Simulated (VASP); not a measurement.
OSZICAR of a VASP run on ZrO2 (fluorite):

File OSZICAR:
```
       N       E                     dE             d eps       ncg     rms          rms(c)
DAV:   1     0.177541567019E+03    0.17754E+03   -0.14925E+04   928   0.158E+03
DAV:   2    -0.529392012432E+02   -0.23048E+03   -0.22596E+03  1200   0.400E+02
DAV:   3    -0.610030992835E+02   -0.80639E+01   -0.80545E+01  1352   0.771E+01
DAV:   4    -0.612250923988E+02   -0.22199E+00   -0.22196E+00  1296   0.101E+01
DAV:   5    -0.612284421020E+02   -0.33497E-02   -0.33497E-02  1280   0.107E+00    0.278E+01
DAV:   6    -0.446758817149E+02    0.16553E+02   -0.19195E+01  1216   0.431E+01    0.921E+00
DAV:   7    -0.459071654081E+02   -0.12313E+01   -0.25424E+00  1024   0.139E+01    0.462E+00
DAV:   8    -0.456169215875E+02    0.29024E+00   -0.23617E+00  1024   0.157E+01    0.262E+00
DAV:   9    -0.451142324477E+02    0.50269E+00   -0.90470E-01   968   0.108E+01    0.121E+00
DAV:  10    -0.453052719552E+02   -0.19104E+00   -0.11328E-01  1176   0.359E+00    0.665E-01
DAV:  11    -0.453211289838E+02   -0.15857E-01   -0.88982E-03  1224   0.105E+00    0.484E-01
DAV:  12    -0.453092597818E+02    0.11869E-01   -0.11012E-02  1112   0.863E-01    0.268E-01
DAV:  13    -0.453083237102E+02    0.93607E-03   -0.35349E-03  1128   0.436E-01    0.624E-02
DAV:  14    -0.453084469053E+02   -0.12320E-03   -0.17383E-04  1192   0.147E-01    0.469E-02
DAV:  15    -0.453082481498E+02    0.19876E-03   -0.81821E-05  1280   0.102E-01    0.406E-02
DAV:  16    -0.453084342047E+02   -0.18605E-03   -0.22375E-04   984   0.130E-01    0.187E-02
DAV:  17    -0.453084288778E+02    0.53269E-05   -0.11436E-05  1408   0.270E-02    0.122E-02
DAV:  18    -0.453084346494E+02   -0.57716E-05   -0.86856E-06   992   0.244E-02    0.400E-03
DAV:  19    -0.453084347139E+02   -0.64491E-07   -0.60052E-07   992   0.102E-02
   1 F= -.45308435E+02 E0= -.45308435E+02  d E =-.506230E-18
```

**Question.** Which electronic solver shows in the log?

**Answer.** It is blocked Davidson (ALGO = Normal, or the opening steps of other solvers). The INCAR had ALGO = Normal.

**Question.** Can the final energy be trusted as converged?

**Answer.** Self-consistency was reached. It stopped with EDIFF = 1E-7, NELM = 100 (r2SCAN+rVV10, plane waves, VASP's PBE PAW potentials (set 64)).

The compound is ZrO2 in the fluorite structure, the high-temperature cubic form, which is unstable at 0 K; the monoclinic form is the stable one. This cell is one point of a volume scan, at 0.97 of the reference volume.
